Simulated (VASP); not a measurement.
OSZICAR of a VASP run on K3Sb (space group Fm-3m):

File OSZICAR:
```
       N       E                     dE             d eps       ncg     rms          rms(c)
DAV:   1     0.190407253806E+03    0.19041E+03   -0.12169E+04   400   0.110E+03
DAV:   2     0.635827419897E+01   -0.18405E+03   -0.17798E+03   444   0.326E+02
DAV:   3    -0.972945233073E+01   -0.16088E+02   -0.15947E+02   648   0.772E+01
DAV:   4    -0.104395657382E+02   -0.71011E+00   -0.70620E+00   560   0.147E+01
DAV:   5    -0.104625240008E+02   -0.22958E-01   -0.22954E-01   576   0.247E+00    0.570E+00
DAV:   6    -0.963955066589E+01    0.82297E+00   -0.14645E+00   456   0.478E+00    0.488E+00
DAV:   7    -0.951383741313E+01    0.12571E+00   -0.74634E-01   516   0.320E+00    0.318E+00
DAV:   8    -0.952162541314E+01   -0.77880E-02   -0.17503E-01   612   0.199E+00    0.901E-01
DAV:   9    -0.951515114658E+01    0.64743E-02   -0.30729E-02   496   0.641E-01    0.216E-01
DAV:  10    -0.951555358586E+01   -0.40244E-03   -0.37461E-03   660   0.219E-01    0.101E-01
DAV:  11    -0.951555046527E+01    0.31206E-05   -0.15912E-04   524   0.503E-02    0.385E-02
DAV:  12    -0.951555347909E+01   -0.30138E-05   -0.92064E-06   488   0.225E-02    0.109E-02
DAV:  13    -0.951555374993E+01   -0.27084E-06   -0.93473E-07   592   0.614E-03    0.692E-03
DAV:  14    -0.951555382404E+01   -0.74107E-07   -0.17995E-07   368   0.293E-03
   1 F= -.95155538E+01 E0= -.95155538E+01  d E =0.000000E+00
```

Problem. Which electronic solver shows in the log?

Solution. It is blocked Davidson (ALGO = Normal, or the opening steps of other solvers). The INCAR had ALGO = Normal.

Problem. Can the final energy be trusted as converged?

Solution. The run converged. It stopped with EDIFF = 1E-7, NELM = 100 (PBEsol GGA, plane waves, VASP's PBE PAW potentials (set 64)).

The structure comes from a computed database's K3Sb entry (Fm-3m); how it stands against other phases isn't given here. It was relaxed first.
